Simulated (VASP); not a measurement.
```
Ag
1.0
    0.00000     1.98674     2.08588
    2.06173     0.00000     2.08588
    2.06173     1.98674     0.00000
Ag
1
Direct
  0.00000   0.00000   0.00000
```

The base run (VASP): PBE GGA, plane waves, VASP's PBE PAW potentials (set 64). Settings: 400 eV cut-off, 14×14×14 Γ-centred mesh, first-order Methfessel-Paxton smearing of 0.10 eV, potentials Ag.

The base run took about 20 core-seconds. Costs are core time on shared hosts, one run each; read them as rough ratios.

Pressures at a finite cut-off, here 400 eV, hold a Pulay part, which wasn't tested here.

| setting | cost over the base run | electronic steps | pressure (GPa) |
|---|---|---|---|
| base run | reference | 11 | 4.01 |
| IVDW = 13 | within a factor of 2 | 11 | -0.94 |
| GGA = 91 | within a factor of 2 | 11 | 4.20 |
| AGGAC = 0.0, GGA = BO, LUSE_VDW = .TRUE., PARAM1 = 0.1833333333, PARAM2 = 0.22 | within a factor of 2 | 11 | 2.92 |
| GGA removed, LMIXTAU = .TRUE., METAGGA = TPSS | about 6 times | 14 | -0.01 |
| GGA removed, LMIXTAU = .TRUE., METAGGA = R2SCAN | about 7 times | 15 | 1.18 |
| GGA removed, LMIXTAU = .TRUE., METAGGA = SCAN | about 7 times | 15 | -0.60 |

Left out are runs that failed, have no time on record or changed the cell.

The compound is Ag in the fcc structure. The cell was not relaxed at this level, it is distorted from the ideal structure.
